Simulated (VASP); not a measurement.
VASP runs on Al (fcc) share one base input (PBE GGA, plane waves, VASP's PBE PAW potentials (set 64)) and change the settings named in each case.

POSCAR:
```
Al
1
    0.0000000000     2.0101560000     2.0535940000
    2.0464340000     0.0000000000     2.0535940000
    2.0464340000     2.0101560000     0.0000000000
Al
1
Direct
  0.0000000000   0.0000000000   0.0000000000
```

### INCAR
```
ISIF=2   # forces and stress, cell fixed
LREAL=F   # projection in real space or not
SYSTEM=Al
ALGO=Normal   # blocked Davidson
ISMEAR=1   # Methfessel-Paxton
SIGMA=0.1   # width (eV)
LWAVE=F
LCHARG=F
GGA=PE   # PBE
PREC=Accurate
EDIFF=1E-6
ENCUT=400   # plane-wave cut-off (eV)
LASPH=T
NELM=100   # most electronic steps
```

**KPOINTS**
```
kpoints
0
G
  14 14 14
0 0 0
```

POTCAR, in this order: Al (PBE.64 set). Program: vasp_std.

```json
[
 {"change": "base run", "E(σ→0) (eV/atom)": "-3.7342", "pressure (GPa)": "-1.98", "−TS (eV)": "0.0000", "irreducible k-points": "428"},
 {"change": "KGAMMA = .TRUE., KSPACING = 0.8, KPOINTS file removed", "E(σ→0) (eV/atom)": "-3.4539", "pressure (GPa)": "-0.98", "−TS (eV)": "-0.0052", "irreducible k-points": "18"},
 {"change": "KGAMMA = .FALSE., KSPACING = 0.25, KPOINTS file removed", "E(σ→0) (eV/atom)": "___", "pressure (GPa)": "___", "−TS (eV)": "___", "irreducible k-points": "216"},
 {"change": "KGAMMA = .TRUE., KSPACING = 0.4, KPOINTS file removed", "E(σ→0) (eV/atom)": "-3.7873", "pressure (GPa)": "-1.98", "−TS (eV)": "-0.0011", "irreducible k-points": "64"},
 {"change": "KGAMMA = .FALSE., KSPACING = 0.5, KPOINTS file removed", "E(σ→0) (eV/atom)": "-3.7357", "pressure (GPa)": "-1.87", "−TS (eV)": "-0.0007", "irreducible k-points": "108"},
 {"change": "KGAMMA = .FALSE., KSPACING = 0.16, KPOINTS file removed", "E(σ→0) (eV/atom)": "___", "pressure (GPa)": "___", "−TS (eV)": "___", "irreducible k-points": "729"}
]
```

Question: Some entries are withheld; supply them.

Answer: 
- KGAMMA = .FALSE., KSPACING = 0.16, KPOINTS file removed, E(σ→0) (eV/atom): -3.7453
- KGAMMA = .FALSE., KSPACING = 0.16, KPOINTS file removed, pressure (GPa): -1.83
- KGAMMA = .FALSE., KSPACING = 0.16, KPOINTS file removed, −TS (eV): 0.0004
- KGAMMA = .FALSE., KSPACING = 0.25, KPOINTS file removed, E(σ→0) (eV/atom): -3.7508
- KGAMMA = .FALSE., KSPACING = 0.25, KPOINTS file removed, pressure (GPa): -1.81
- KGAMMA = .FALSE., KSPACING = 0.25, KPOINTS file removed, −TS (eV): -0.0001

Left out are runs that ran out of time, are held back, or changed the cell or the kind of run, fixed moments of cells without a moment, rows past the twelfth, gaps on odd meshes, pressures of charged cells and columns that move by less than the noise.

The compound is Al in the fcc structure. The cell was not relaxed at this level, it is distorted from the ideal structure.
